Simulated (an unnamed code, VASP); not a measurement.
# TaSiSe4 (1T-SiSe2 under 2H-TaSe2, AA') in two plane-wave programs

Aim: how closely do two programs agree when they are given the same cell, functional and k mesh? Of the first pair: The structure shown is the start of the unnamed-code relaxation below; VASP solves that cell, so the two are compared at the walk's first step.

Calculated with the unnamed code; plane waves, with VASP 6.6.1 beside it; PBE with D3(BJ).

### 1. The structure

The cell holds 6 atoms: 4 Se, 1 Si and 1 Ta. Cell: a = 3.490 Å, b = 3.490 Å, c = 48.376 Å, α = 90.0°, β = 90.0°, γ = 120.0°. Vacuum lies along c.

### 2. The unnamed code: relaxation, PBE with D3(BJ)

The unnamed code runs on its default PAW (the set named soft_2) files.

The two programs are compared at the cell with which this relaxation starts, whose forces are those of its first step.

The input, input.yaml:

```yaml
crystal:
  lattice:
    - [3.49, 0.0, 0.0]
    - [-1.745, 3.0224286592, 0.0]
    - [0.0, 0.0, 48.3757369549]
  atoms:
    - { symbol: Se, position: [0.6666666667, 0.3333333333, 0.4103296663] }
    - { symbol: Si, position: [0.0, 0.0, 0.4290172346] }
    - { symbol: Se, position: [0.3333333333, 0.6666666667, 0.4477048029] }
    - { symbol: Se, position: [0.0, 0.0, 0.511786514] }
    - { symbol: Ta, position: [0.3333333333, 0.6666666667, 0.5507284239], spin: 1.0 }
    - { symbol: Se, position: [0.0, 0.0, 0.5896703337] }
  periodic: [true, true, false]
magnetization:
  spin_polarized: true
kpoints:
  mp_grid: { grid: [12, 12, 1] }
hamiltonian:
  xc: pbe
  dispersion: d3bj
scf:
  occupations: { method: fermi_dirac, width: 0.05 }
  convergence: { dr2_threshold: 1.0e-09 }
relax:
  f_tol: 0.004
  max_steps: 90
  cell: {}
output:
  write_potential: true
  write_density: true
  volumetric_format: npy
```

Started as:

```bash
$ dft run input.yaml --threads 4 --pin off --max-ram 6144MiB --backend cpu --events-out ev --progress --plain --runs-dir out
```

Numbers of over 12 decimals in the logs are rounded to 6 here.

Log:

```text
Warning: relax.cell: scf.convergence.dr2_threshold = 1e-9 eV is looser than the 1.72026658636e-10 eV advised for a relaxation that steers and ends on the stress (1e-10 eV for each atom of the cell: 6, times the square of relax.cell.stress_2d_tol = 0.05 N/m over 18.7 Å (the atoms' height at the walk's start and 5 Å past either face), 2.677e-2 GPa, over a crystal's default 0.05). What an SCF threshold leaves in a stress goes as its square root, and in the free energy as the threshold itself, and one threshold admits the most on a small cell: [figures from the program's tests cut] Set scf.convergence.dr2_threshold to 1.72026658636e-10 eV or tighter. [rest of the remark cut]
Engine: dft, x86_64-unknown-linux-gnu
Pseudopotentials: kind: paw
Pseudopotential: Se, paw, valence charge 16, recommended cutoff 420 eV (normal), Se.paw
Pseudopotential: Si, paw, valence charge 4, recommended cutoff 420 eV (normal), Si.paw
Pseudopotential: Ta, paw, valence charge 13, recommended cutoff 420 eV (normal), Ta.paw
Functional definition: PBE
  parameter kappa = 0.804
  parameter beta = 0.066725
  exchange = pbe_x(kappa = kappa, mu = beta*pi^2/3)
  correlation = pbe_c(beta = beta)
Crystal: 6 atoms, lattice volume = 510.281 Å³
Basis set: ecut = 420 eV, 9911 PW (Γ), exchange–correlation on 48×48×648 points (8 copies of the dense FFT grid, shifted against one another)
Bands: 50, of which v1, the nominal top of the filled ones, is band 41 counted from 1 (40 counted from 0)
Symmetry: 6 space group operations
Space group: P3m1 (ITA 156), of the structure as read, at distance tolerance 8.0e-5 Å
Magnetic group: BNS 156.49 (UNI 1279), of the structure as read, at distance tolerance 8.0e-5 Å
k-points: 19 of 144 (time reversal used)
Non-local potential: Se, projectors of the file, l = 0: 2, l = 1: 2, l = 2: 3, l = 3: 1
Non-local potential: Si, projectors of the file, l = 0: 2, l = 1: 2, l = 2: 2
Non-local potential: Ta, projectors of the file, l = 0: 3, l = 1: 2, l = 2: 2, l = 3: 1
PAW form: soft (Blöchl's): semilocal exchange-correlation on the pseudo side does not see the compensation charge
PAW one-centre angular grid: Se, 590 points (default); XC on 64 Gauss nodes
PAW one-centre angular grid: Si, 110 points (default); XC on 64 Gauss nodes
PAW one-centre angular grid: Ta, 590 points (default); XC on 64 Gauss nodes
Starting moments: Σ|m| = 1 μB on 1 of 6 sites
Initial wavefunctions: pseudopotential atomic-orbital guess
Functional: x = pbe(κ = 0.804, μ = 0.219515), c = pbe(β = 0.066725)
iter 1 solved again at ethr=3.04e-3 eV; its pass at ethr=3.10e-3 eV (dr2=2.46e0 eV) is discarded
SCF iter   1: F=—  HF=-32446.059612 eV  |F-HF|=—  |Δ(HF+E_count)|=         —  Δρ=1.04e-2 (↑1.04e-2 ↓9.49e-3)  dr2=2.47e0  dr2_m=2.51e-2  M=0.686 μB ∫|m|=0.821 μB  β_m=0.30  ethr=3.04e-3  ⟨swp⟩=1.9  Hψ=14579  notcnv=0
Mixer restart at iter 1: flushing history
preconditioner: auto → LDOS  [metal: Δε(μ)=0.005 eV  Ē_g=9.808 eV  σ=0.050 eV  W_gap=0.02  n_scr=30 (ndim 8)  ℏωp=9.4 eV  f_vac=0.741  D(μ)=1.86/eV (n_scr^D=12)]
spin=Collinear: LDOS preconditioning applied to the charge; magnetization (m = ρ↑ − ρ↓) channel mixes plain (no charge-response kernel on spin).
SCF iter   2: F=—  HF=-32445.587830 eV  |F-HF|=—  |Δ(HF+E_count)|=   4.72e-1  Δρ=6.87e-3 (↑6.87e-3 ↓6.22e-3)  dr2=8.28e-1  dr2_m=1.32e-2  M=0.686 μB ∫|m|=0.798 μB  β_m=0.47  ethr=3.04e-3  ⟨swp⟩=4.1  Hψ=3219  notcnv=0  defer=6
SCF iter   3: F=—  HF=-32445.410812 eV  |F-HF|=—  |Δ(HF+E_count)|=   1.77e-1  Δρ=2.15e-3 (↑2.15e-3 ↓2.06e-3)  dr2=8.50e-2  dr2_m=2.29e-3  M=0.669 μB ∫|m|=0.744 μB  β_m=0.50  ethr=1.02e-3  ⟨swp⟩=3.7  Hψ=3724  notcnv=0  defer=66
SCF iter   4: F=—  HF=-32445.414808 eV  |F-HF|=—  |Δ(HF+E_count)|=         —  Δρ=1.05e-3 (↑1.05e-3 ↓9.47e-4)  dr2=1.58e-2  dr2_m=2.81e-3  M=0.587 μB ∫|m|=0.635 μB  β_m=0.50  ethr=1.05e-4  ⟨swp⟩=3.7  Hψ=3662  notcnv=0  defer=96
SCF iter   5: F=—  HF=-32445.415331 eV  |F-HF|=—  |Δ(HF+E_count)|=   5.23e-4  Δρ=5.43e-4 (↑5.43e-4 ↓5.34e-4)  dr2=3.92e-3  dr2_m=9.98e-4  M=0.573 μB ∫|m|=0.615 μB  β_m=0.52  ethr=1.95e-5  ⟨swp⟩=3.3  Hψ=3516  notcnv=0  defer=96
SCF iter   6: F=—  HF=-32445.415557 eV  |F-HF|=—  |Δ(HF+E_count)|=   2.26e-4  Δρ=4.05e-4 (↑4.05e-4 ↓3.71e-4)  dr2=5.13e-4  dr2_m=6.02e-4  M=0.559 μB ∫|m|=0.598 μB  β_m=0.70  ethr=4.84e-6  ⟨swp⟩=3.5  Hψ=3322  notcnv=0  defer=96
[...]
SCF iter   7: F=-32449.874216 eV  HF=-32449.874216 eV  |F-HF|=1.16e-10  |Δ(HF+E_count)|=  1.16e-10  Δρ=5.24e-8 (↑5.24e-8 ↓3.63e-8)  dr2=1.14e-10  dr2_m=1.15e-12  M=0.000 μB ∫|m|=0.000 μB  ethr=1.00e-12  ⟨swp⟩=13.0  Hψ=13076  notcnv=0
the starting moments were not kept: the SCF closed with an absolute magnetisation of 9.6e-6 μB, where they sum to 1 μB in size (1 site). That is at most 0.1 of that sum. Measured as dr2_m measures the in/out step, that magnetisation stands 1.1e-11 eV from none, at or under the dr2_threshold of 1.0e-9 eV: it is no larger than a step whose dr2_m would equal this threshold.
SCF 9 converged in 7 iterations: F = -32449.874216 eV  dr2 = 1.14e-10
relax step   9: F+E_penalty+E_count = -32449.87421576 eV  Δ(F+E_penalty+E_count) = +3.264e-4 eV  max|allowed force component| = 4.922e-4 eV/Å  Δτ_max = 0.0000 Å  P = -0.004 N/m  Ω = 498.800 Å³  fix = [c, alpha, beta]  reactions: c -0.000 N/m  stress off target by 3.88e-3 N/m on what of the cell is left free  SCF on the basis re-selected at this cell (its energy is not comparable with the rows above)  (7 SCF iters)
basis re-selected at this cell: Δ(F+E_penalty+E_count) = +3.264e-4 eV, ΔP = -0.004 N/m vs the last step (what re-selecting the basis moved, of the pressure what is left beyond the Pulay correction that the steps carried, after the strain that the cell walked since its last selection, with what the two solves' SCF thresholds leave and, on support functions, any second-order correction that the steps lacked; it is no m [...]
WARN: The output density's exchange-correlation potential varies sharply where the density is thin. Do not read a vacuum level from v_tot or v_xc, or from such a field of the output density. On a cell that repeats whose density bears no net charge and no dipole along the vacuum's axis use v_es (v_loc + v_h of the components); under efield.dipole_correction with no amplitude use v_es + v_field, which holds any externa [...]
SCF converged after 7 iterations
Magnetization: 0.0000 μB (40.5000 up, 40.5000 down)
Absolute magnetization: 0.0000 μB (∫|ρ↑−ρ↓|, with the PAW one-centre terms)
Spin contamination: 0.0000 ħ² per cell (⟨S²⟩ above its minimum at these occupations)
Per-site moments (μB) at R_I (Å): [(-2.0154459748363708e-8, 1.014054), (-1.3508477350017776e-8, 1.014054), (-3.0860334201254585e-8, 1.014487), (2.6019091882303057e-8, 1.071377), (4.5739524321122895e-6, 1.071377), (1.122152629135232e-7, 1.075824)]
Free energy (F): -32449.874216 eV
Harris-Foulkes:  -32449.874216 eV  (|F-HF|=1.16e-10)
Internal energy: -32449.854856 eV  (E = F + TS)
E sigma→0 (E₀):  -32449.864536 eV
Entropy (-TS):   -0.019360 eV (-3.227 meV/atom)
Fermi energy:    -5.388038 eV
--- Per-component energies (eV) ---
  E_band       = -2850.657131
  E_kinetic    = 885.491259
  E_local      = -482551.806728  (includes V_loc(G=0)·N_el)
  E_nonlocal   = -2345.187050
  E_hartree    = 240523.274015
  E_xc         = -692.944884
  E_vxc        = -646.913613  (∫ρ·V_xc dr)
  E_paw        = -16553.801908  (= ΣΔE_a)
  E_vpaw       = 761.212447  (= ΣTr[D̂ρ^β])
  E_aug_tail   = -0.002223  (compensation charges beyond the density's cutoff)
  E_ewald      = 228287.235411
  E_disp       = -2.112747  (pairwise vdW)
  E_smearing   = -0.019360  (= −TS)
  E_closure    = 0.000000  (closes the sum)
  Σ components = -32449.874216   (vs F -32449.874216, Δ=0.00e0)
--- Forces (eV/Å), atoms counted from 1 ---
  atom   1  Se     0.00000000    -0.00000000     0.00012837
  atom   2  Si    -0.00000000    -0.00000000     0.00025895
  atom   3  Se     0.00000000     0.00000000     0.00011984
  atom   4  Se     0.00000000     0.00000000    -0.00049210
  atom   5  Ta     0.00000000     0.00000000    -0.00024563
  atom   6  Se     0.00000000     0.00000000     0.00023097
  max |Σ_I F_I| component: 4.09e-7 eV/Å
--- 2D stress c σ (N/m, compression-positive) ---
       -0.003881      -0.000000      -0.000000
       -0.000000      -0.003881      -0.000000
       -0.000000      -0.000000      -0.000000
  P = ½ c Tr σ = -0.0039 N/m
--- Band table (eV; the first three rows and the last of 38) ---
  k-point 0 ↑: bands = [... 37 lower, -6.0377, -5.8698, -5.8698, -4.6199, -2.8778, -2.1739, -2.1739, -2.0769, ... 5 higher]
  k-point 1 ↑: bands = [... 37 lower, -6.2964, -6.0449, -5.5970, -4.6713, -2.5776, -2.3375, -2.1678, -2.1672, ... 5 higher]
  k-point 2 ↑: bands = [... 37 lower, -6.7797, -6.1592, -5.5758, -4.9887, -2.8211, -2.5973, -2.3570, -2.3343, ... 5 higher]
  k-point 18 ↓: bands = [... 37 lower, -7.1838, -6.9891, -6.9171, -4.7143, -3.5832, -3.2143, -1.8192, -1.2182, ... 5 higher]
  the weakly bound empty levels are not read free of the cell's end (no_gap_told)
--- Relaxed structure (8 steps of the walk, 8 accepted, 1 SCFs on fresh bases) ---
  F+E_penalty+E_count = -32449.87421576 eV   max|allowed force component| = 4.922e-4 eV/Å   (the final SCF, on the basis selected at the relaxed cell)
  cell:  # Å, volume = 498.8003 Å³
    - [3.450518, -1.4611440044270845e-18, 0]
    - [-1.725259, 2.988236, 0]
    - [0, 0, 48.3757369549]
  atoms:
    - { symbol: Se, position: [0.666667, 0.333333, 0.396640] }
    - { symbol: Si, position: [-1.6340823481861134e-17, -1.850371707924006e-17, 0.426415] }
    - { symbol: Se, position: [0.333333, 0.666667, 0.456226] }
    - { symbol: Se, position: [-1.6128237031249713e-18, -1.850371707924006e-17, 0.518754] }
    - { symbol: Ta, position: [0.333333, 0.666667, 0.553203] }
    - { symbol: Se, position: [-1.4909175436323033e-17, -1.850371707924006e-17, 0.587998] }
```

Elapsed: 3.8 min, on 4 threads of Intel Xeon Platinum 8375C at 2.90GHz (Ice Lake), shared host; peak memory 1.5 GiB.

[end of part 1 of 2]

[Lines on the potential files, build, host, timing and source positions are cut from VASP's logs without a mark.]

[Logs are printed without paths, hosts, clocks, repeated set-up lines and the standing remarks that a program may print on its own settings, such as how far it seeks lower states.]

[Hosts, paths, dates, database ids (printed as entryN), source tags and the programs' standing remarks are cut or masked in the printed files.]

[VASP runs that did not converge can be left out without a line of their own.]
